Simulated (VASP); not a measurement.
VASP runs on YSi₂ (space group C2/c) share one base input (PBEsol GGA, plane waves, VASP's PBE PAW potentials (set 64)) and change the settings named in each case.

**INCAR**
```
# general
SYSTEM =YSi2
PREC   =Accurate
ENCUT  =300   # plane-wave cut-off (eV)
LREAL  =.FALSE.   # projection in real space or not
LASPH  =.TRUE.   # aspherical one-centre terms

# electronic loop
EDIFF  =1E-6
NELM   =100
ALGO   =Normal
LMAXMIX=4

# smearing
ISMEAR =0   # Gaussian
SIGMA  =0.136   # width (eV)

# functional
GGA    =PS   # PBEsol

# ions
ISIF   =2   # forces and stress, cell fixed

# output
LWAVE  =.FALSE.
LCHARG =.FALSE.
```

File KPOINTS:
```
K-points
0
G
  7 7 4
0 0 0
```

POSCAR:
```
YSi2
7.2819870
  0.3837694300  -0.3836047771   0.0000000000
  0.3837694300   0.3836047771   0.0000000000
 -0.3695977485   0.0000000000   1.0000000000
Y Si
2 4
Cart
  0.1065711186  -0.0963154874   0.7500000000
  0.2913699928   0.0963154874   0.2500000000
  0.1039544818   0.2870974873   0.5851300000
  0.2939866296  -0.2870974873   0.4148700000
  0.1091877554   0.2870974873   0.9148700000
  0.2887533560  -0.2870974873   0.0851300000
```

POTCAR, in this order: Y_sv Si (PBE.64 set). Program: vasp_std.

| change | E(σ→0) (eV/atom) | pressure (GPa) | largest force (eV/Å) | −TS (eV) |
|---|---|---|---|---|
| base run | -6.7297 | -1.22 | 0.128 | -0.0256 |
| GGA removed, POTCAR Y_sv Si (LDA.64 set) | -6.9164 | -3.39 | 0.118 | -0.0256 |
| GGA_COMPAT = .FALSE., LNONCOLLINEAR = .TRUE., LSORBIT = .TRUE., MAGMOM = 0.0 0.0 0.0 0.0 0.0 0.0 0.0 0.0 0.0 0.0 0.0 0.0 0.0 0.0 0.0 0.0 0.0 0.0, program vasp_ncl | -6.7460 | -1.22 | 0.128 | -0.0256 |
| KPOINTS 1×1×1 Γ-centred mesh | -5.2346 | 7.48 | 3.211 | -0.0047 |
 Energies of different potentials or functionals have different zeros. The pressures include Pulay stress from the 300 eV cutoff, so they aren't converged values.

The structure comes from a computed database's YSi2 entry; how it stands against other phases isn't given here. The cell was not relaxed at this level, forces remain on its atoms, its lattice was scaled by up to 2.5 %.
